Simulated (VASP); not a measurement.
Computed with PBEsol GGA, VASP's PBE PAW potentials (set 64) (plane waves; VASP).

VASP ran on this input.

POSCAR:
```
BiSb
7.5490330
  0.2936990935   0.1695672484   0.4999999959
 -0.2936990935   0.1695672484   0.4999999959
  0.0000000000  -0.3391344968   0.4999999959
Sb Bi
1 1
direct
  0.7617316460   0.7617316460   0.7617316460
  0.2382553540   0.2382553540   0.2382553540
```

KPOINTS:
```
Automatic mesh
0
Gamma
8 8 8
0 0 0
```

### INCAR
```
SYSTEM = BiSb
PREC = Accurate
ENCUT = 400
EDIFF = 1E-7
NELM = 100
ALGO = Normal
LREAL = .FALSE.
LASPH = .TRUE.
ISMEAR = 0
SIGMA = 0.01
GGA = PS
LMAXMIX = 4
LWAVE = .FALSE.
LCHARG = .FALSE.
LCALCPOL = .TRUE.
DIPOL = 0.123 0.137 0.151
ISIF = 2
```

POTCAR, in this order: Sb Bi_d (PBE.64 set). Program: vasp_std.

Output

OUTCAR:
```
 ion  position               nearest neighbor table
   1  0.762  0.762  0.762-   2 3.03   2 3.03   2 3.03   2 3.35   2 3.35   2 3.35
   2  0.238  0.238  0.238-   1 3.03   1 3.03   1 3.03   1 3.35   1 3.35   1 3.35
  LATTYP: Found a trigonal (rhomboedric) cell.
 ALAT       =     4.5608418924
 COS(alpha) =     0.5273628864
 Subroutine PRICEL returns:
 Original cell was already a primitive cell.
 Subroutine GETGRP returns: Found  6 space group operations
The static configuration has the point symmetry C_3v.
The dynamic configuration has the point symmetry C_3v.
 Subroutine INISYM returns: Found  6 space group operations
 Subroutine IBZKPT returns following result:
 Found     65 irreducible k-points:

 Following reciprocal coordinates:
            Coordinates               Weight
  0.000000  0.000000  0.000000      1.000000
  0.125000  0.000000  0.000000      6.000000
  0.250000  0.000000  0.000000      6.000000
  0.375000  0.000000  0.000000      6.000000
  0.500000  0.000000  0.000000      3.000000
  0.125000  0.125000  0.000000      6.000000
  0.250000  0.125000  0.000000     12.000000
  0.375000  0.125000  0.000000     12.000000
  0.500000  0.125000  0.000000     12.000000
 -0.375000  0.125000 -0.000000     12.000000
 -0.250000  0.125000 -0.000000     12.000000
 -0.125000  0.125000  0.000000      6.000000
  0.250000  0.250000  0.000000      6.000000
  0.375000  0.250000  0.000000     12.000000
  0.500000  0.250000  0.000000     12.000000
 -0.375000  0.250000 -0.000000     12.000000
 -0.250000  0.250000  0.000000      6.000000
  0.375000  0.375000  0.000000      6.000000
  0.500000  0.375000  0.000000     12.000000
 -0.375000  0.375000  0.000000      6.000000
  0.500000  0.500000  0.000000      3.000000
  0.125000  0.125000  0.125000      2.000000
  0.250000  0.125000  0.125000      6.000000
  0.375000  0.125000  0.125000      6.000000
  0.500000  0.125000  0.125000      6.000000
 -0.375000  0.125000  0.125000      6.000000
 -0.250000  0.125000  0.125000      6.000000
 -0.125000  0.125000  0.125000      6.000000
  0.250000  0.250000  0.125000      6.000000
  0.375000  0.250000  0.125000     12.000000
  0.500000  0.250000  0.125000     12.000000
 -0.375000  0.250000  0.125000     12.000000
 -0.250000  0.250000  0.125000     12.000000
 -0.125000  0.250000  0.125000     12.000000
  0.375000  0.375000  0.125000      6.000000
  0.500000  0.375000  0.125000     12.000000
 -0.375000  0.375000  0.125000     12.000000
 -0.250000  0.375000  0.125000     12.000000
 -0.125000  0.375000  0.125000     12.000000
  0.500000  0.500000  0.125000      6.000000
 Subroutine IBZKPT_HF returns following result:
   k-points           NKPTS =     65   k-points in BZ     NKDIM =     65   number of bands    NBANDS=     14
   number of dos      NEDOS =    301   number of ions     NIONS =      2
   total plane-waves  NPLWV =  27000
   dimension x,y,z NGX =    30 NGY =   30 NGZ =   30
   dimension x,y,z NGXF=    60 NGYF=   60 NGZF=   60
   ions per type =               1   1
   PREC   = accura    normal or accurate (medium, high low for compatibility)
   ISTART =      0    job   : 0-new  1-cont  2-samecut
   ICHARG =      2    charge: 1-file 2-atom 10-const
   ISPIN  =      1    spin polarized calculation?
   LNONCOLLINEAR =      F non collinear calculations
   LSORBIT =      F    spin-orbit coupling
   INIWAV =      1    electr: 0-lowe 1-rand  2-diag
   ENCUT  =  400.0 eV  29.40 Ry    5.42 a.u.   7.44  7.44  7.44*2*pi/ulx,y,z
   NELM   =    100;   NELMIN=  2; NELMDL= -5     # of ELM steps
   EDIFF  = 0.1E-06   stopping-criterion for ELM
   LREAL  =      F    real-space projection
...
```

File OSZICAR:
```
       N       E                     dE             d eps       ncg     rms          rms(c)
DAV:   1     0.138463105205E+03    0.13846E+03   -0.88483E+03  1820   0.121E+03
DAV:   2     0.616583670691E+00   -0.13785E+03   -0.13612E+03  2024   0.316E+02
DAV:   3    -0.868738323389E+01   -0.93040E+01   -0.92262E+01  2270   0.942E+01
DAV:   4    -0.890509182486E+01   -0.21771E+00   -0.21767E+00  2260   0.169E+01
DAV:   5    -0.891120971078E+01   -0.61179E-02   -0.61178E-02  2494   0.228E+00    0.205E+00
DAV:   6    -0.887670153097E+01    0.34508E-01   -0.11341E-01  2308   0.274E+00    0.115E+00
DAV:   7    -0.887409355838E+01    0.26080E-02   -0.16016E-02  2156   0.937E-01    0.569E-01
DAV:   8    -0.887356266373E+01    0.53089E-03   -0.22622E-03  2228   0.362E-01    0.372E-02
DAV:   9    -0.887354270464E+01    0.19959E-04   -0.21687E-04  2228   0.974E-02    0.169E-02
DAV:  10    -0.887354588259E+01   -0.31779E-05   -0.21489E-05  2140   0.501E-02    0.343E-03
DAV:  11    -0.887354583241E+01    0.50173E-07   -0.24635E-06  2296   0.101E-02    0.237E-03
DAV:  12    -0.887354540966E+01    0.42276E-06   -0.28604E-07  1968   0.547E-03    0.350E-04
DAV:  13    -0.887354546955E+01   -0.59895E-07   -0.20775E-08  1030   0.112E-03
   1 F= -.88735455E+01 E0= -.88735445E+01  d E =-.191481E-05
```

File OUTCAR:
```
------------------------ aborting loop because EDIFF is reached ----------------------------------------
  FORCE on cell =-STRESS in cart. coord.  units (eV):
  Direction    XX          YY          ZZ          XY          YZ          ZX
  --------------------------------------------------------------------------------------
  Total       -0.1265210     -0.1265210     -0.2174395      0.0000000      0.0000000      0.0000000
  in kB       -3.1537949     -3.1537948     -5.4201237      0.0000000      0.0000000      0.0000000
  external PRESSURE =      -3.9092378 kB  Pullay stress =       0.0000000 kB
  volume of cell :       64.27
      direct lattice vectors                 reciprocal lattice vectors
     2.217144149  1.280068754  3.774516469     0.225515333  0.130201340  0.088311532
    -2.217144149  1.280068754  3.774516469    -0.225515333  0.130201340  0.088311532
     0.000000000 -2.560137508  3.774516469     0.000000000 -0.260402679  0.088311532
 POSITION                                       TOTAL-FORCE (eV/Angst)
 -----------------------------------------------------------------------------------
      0.00000      0.00000      8.62551         0.000000      0.000000      0.196820
      0.00000      0.00000      2.69790         0.000000     -0.000000     -0.196820
 -----------------------------------------------------------------------------------
    total drift:                               -0.000000     -0.000000      0.000221
  FREE ENERGIE OF THE ION-ELECTRON SYSTEM (eV)
  ---------------------------------------------------
  free  energy   TOTEN  =        -8.8735454696 eV

  energy  without entropy=       -8.8735435547  energy(sigma->0) =       -8.87354451
```
(Selected blocks of OUTCAR.)

OUTCAR:
```
 val. band max:        6.6445979123   @ k =   0.3750   0.2500   0.2500

 cond. band min:       6.6842268211   @ k =   0.5000   0.0000   0.0000


 Fermi energy:         6.6652872484

 k-point     1 :       0.0000    0.0000    0.0000
  band No.  band energies     occupation
      1     -16.1252      2.00000
      2     -16.1252      2.00000
      3     -16.1142      2.00000
      4     -16.1123      2.00000
      5     -16.1123      2.00000
      6      -6.2365      2.00000
      7       0.7647      2.00000
      8       5.0484      2.00000
      9       5.2921      2.00000
     10       5.2921      2.00000
     11       9.4896      0.00000
     12       9.7728      0.00000
     13       9.7728      0.00000
     14      11.9712      0.00000

 k-point     2 :       0.1250    0.0000    0.0000
  band No.  band energies     occupation
      1     -16.1263      2.00000
      2     -16.1255      2.00000
      3     -16.1130      2.00000
      4     -16.1120      2.00000
      5     -16.1113      2.00000
      6      -6.0831      2.00000
      7       0.2679      2.00000
      8       5.1117      2.00000
      9       5.2988      2.00000
     10       5.4377      2.00000
     11       9.0682      0.00000
     12       9.2431      0.00000
     13       9.2896      0.00000
     14      11.5789      0.00000

 k-point     3 :       0.2500    0.0000    0.0000
  band No.  band energies     occupation
      1     -16.1291      2.00000
      2     -16.1267      2.00000
      3     -16.1115      2.00000
      4     -16.1097      2.00000
      5     -16.1082      2.00000
      6      -5.6357      2.00000
      7      -0.8596      2.00000
      8       5.2256      2.00000
      9       5.3478      2.00000
     10       5.7316      2.00000
     11       8.0665      0.00000
     12       8.3044      0.00000
     13       8.3507      0.00000
     14      11.8861      0.00000

 k-point     4 :       0.3750    0.0000    0.0000
  band No.  band energies     occupation
...
```

Unless said otherwise, spin-orbit coupling is left out, though it shifts the bands of the heavy elements here.

The structure comes from a computed database's BiSb entry (R3m); how it stands against other phases isn't given here. It was relaxed first, which changed the volume by -6 %. The atoms were then moved a fraction 0.15 of the way towards the centrosymmetric arrangement at fixed cell, so this is a point on a polarization path, not the relaxed structure, and forces remain. VASP skipped the Berry-phase polarization asked for by LCALCPOL, as it didn't take the system for an insulator.
